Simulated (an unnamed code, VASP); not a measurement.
## SrSeBr: VASP beside the unnamed code

```xyz
6
Lattice="4.5538 0.0711 0.0649 0.0711 4.5553 -0.0366 0.1095 -0.0617 7.9337" Properties=species:S:1:pos:R:3 pbc="T T T"
Sr    1.1405    1.2586    1.3727
Sr    3.6001    3.0807    6.6997
Se    3.4504    1.1536    0.2860
Se    1.4267    3.4795    0.0885
Br    1.0091    0.6101    5.1438
Br    3.7047    3.6902    2.6608
```

Alike in both runs: task single point; functional PBE; k mesh 4 × 4 × 3; no spin polarisation.

|  | VASP | unnamed code |
| --- | --- | --- |
| version | VASP 6.6.1 | unnamed code |
| potentials or method | VASP PAW PBE potentials, release 64 (Sr_sv, Se, Br) | PAW plane waves |
| plane-wave cutoff (eV) | 520 | 420 |
| occupations | fermi-dirac, width 0.1 eV | fermi-dirac |
| valence electrons in the cell | 46 | 66 |

The unnamed code gave:

```
pressure (GPa)                                  : 18.3
largest component of the traceless stress (GPa) : 3.94
rms of the force components (eV/Å)              : 2.325
```

Estimate VASP's values.

pressure (GPa): 18.8; largest component of the traceless stress (GPa): 4.01; rms of the force components (eV/Å): 2.373.

Atom by atom the forces differ by 0.049 eV/Å (rms over components). The two sets of potentials don't hold the same shells in valence.

Caveats: so large a pressure means that the cell lies far from this level's equilibrium, or that cutoff or potentials fall short (VASP); forces of over 1 eV/Å show positions far from the minimum, so gaps and moduli don't describe the material at rest.
